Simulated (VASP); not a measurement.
Data:

```
SrS
1.0
    0.00000     3.01000     3.01000
    3.01000     0.00000     3.01000
    3.01000     3.01000     0.00000
Sr S
1 1
Direct
  0.00000   0.00000   0.00000
  0.50000   0.50000   0.50000
```

Method: G0W0 on PBE orbitals, VASP's PBE PAW potentials (set 64) (plane waves; VASP). Settings: PREC = Normal, 500 eV cut-off, 4×4×4 Γ-centred mesh, Gaussian smearing of 0.010 eV, potentials Sr_sv_GW S_GW.

The mesh is coarse and the basis finite, so the quasiparticle values are not converged.

NBANDS = 64, ENCUTGW = 150 eV, NOMEGA = 64. The PBE levels (eV) that the step starts from are:

| state | KS energy | filling |
|---|---|---|
| k1 (0.00, 0.00, 0.00), band 5 | -7.96 | 2 |
| k1 (0.00, 0.00, 0.00), band 6 | 2.84 | 2 |
| k1 (0.00, 0.00, 0.00), band 7 | 2.84 | 2 |
| k1 (0.00, 0.00, 0.00), band 8 | 2.84 | 2 |
| k1 (0.00, 0.00, 0.00), band 9 | 6.52 | 0 |
| k1 (0.00, 0.00, 0.00), band 10 | 7.27 | 0 |
| k1 (0.00, 0.00, 0.00), band 11 | 7.27 | 0 |
| k1 (0.00, 0.00, 0.00), band 12 | 7.27 | 0 |
| k5 (0.50, 0.25, 0.00), band 5 | -7.38 | 2 |
| k5 (0.50, 0.25, 0.00), band 6 | 1.03 | 2 |
| k5 (0.50, 0.25, 0.00), band 7 | 1.77 | 2 |
| k5 (0.50, 0.25, 0.00), band 8 | 2.06 | 2 |
| k5 (0.50, 0.25, 0.00), band 9 | 6.75 | 0 |
| k5 (0.50, 0.25, 0.00), band 10 | 9.43 | 0 |
| k5 (0.50, 0.25, 0.00), band 11 | 10.30 | 0 |
| k5 (0.50, 0.25, 0.00), band 12 | 10.33 | 0 |
| k6 (-0.25, 0.25, 0.00), band 5 | -7.33 | 2 |
| k6 (-0.25, 0.25, 0.00), band 6 | 0.83 | 2 |
| k6 (-0.25, 0.25, 0.00), band 7 | 1.85 | 2 |
| k6 (-0.25, 0.25, 0.00), band 8 | 1.97 | 2 |
| k6 (-0.25, 0.25, 0.00), band 9 | 8.00 | 0 |
| k6 (-0.25, 0.25, 0.00), band 10 | 8.67 | 0 |
| k6 (-0.25, 0.25, 0.00), band 11 | 8.84 | 0 |
| k6 (-0.25, 0.25, 0.00), band 12 | 9.46 | 0 |

Give the quasiparticle energies and renormalisation factors Z.

```csv
state,QP energy (eV),Z
"k1 (0.00, 0.00, 0.00), band 5",-8.63,0.69
"k1 (0.00, 0.00, 0.00), band 6",2.15,0.76
"k1 (0.00, 0.00, 0.00), band 7",2.15,0.76
"k1 (0.00, 0.00, 0.00), band 8",2.15,0.76
"k1 (0.00, 0.00, 0.00), band 9",7.04,0.80
"k1 (0.00, 0.00, 0.00), band 10",8.24,0.80
"k1 (0.00, 0.00, 0.00), band 11",8.24,0.80
"k1 (0.00, 0.00, 0.00), band 12",8.24,0.80
"k5 (0.50, 0.25, 0.00), band 5",-8.02,0.71
"k5 (0.50, 0.25, 0.00), band 6",0.12,0.75
"k5 (0.50, 0.25, 0.00), band 7",0.96,0.75
"k5 (0.50, 0.25, 0.00), band 8",1.30,0.75
"k5 (0.50, 0.25, 0.00), band 9",7.51,0.80
"k5 (0.50, 0.25, 0.00), band 10",10.32,0.78
"k5 (0.50, 0.25, 0.00), band 11",11.70,0.78
"k5 (0.50, 0.25, 0.00), band 12",11.53,0.77
"k6 (-0.25, 0.25, 0.00), band 5",-7.98,0.71
"k6 (-0.25, 0.25, 0.00), band 6",-0.07,0.74
"k6 (-0.25, 0.25, 0.00), band 7",1.09,0.75
"k6 (-0.25, 0.25, 0.00), band 8",1.16,0.76
"k6 (-0.25, 0.25, 0.00), band 9",8.85,0.78
"k6 (-0.25, 0.25, 0.00), band 10",9.59,0.78
"k6 (-0.25, 0.25, 0.00), band 11",9.95,0.78
"k6 (-0.25, 0.25, 0.00), band 12",10.58,0.78
```
On the mesh the gap opens from 2.48 to 3.82 eV.

The compound is SrS in the rock salt structure. The cell was not relaxed at this level. The k-mesh is coarse (spacing up to 0.45 per Å, 2π included), so the numbers may not be converged in it.
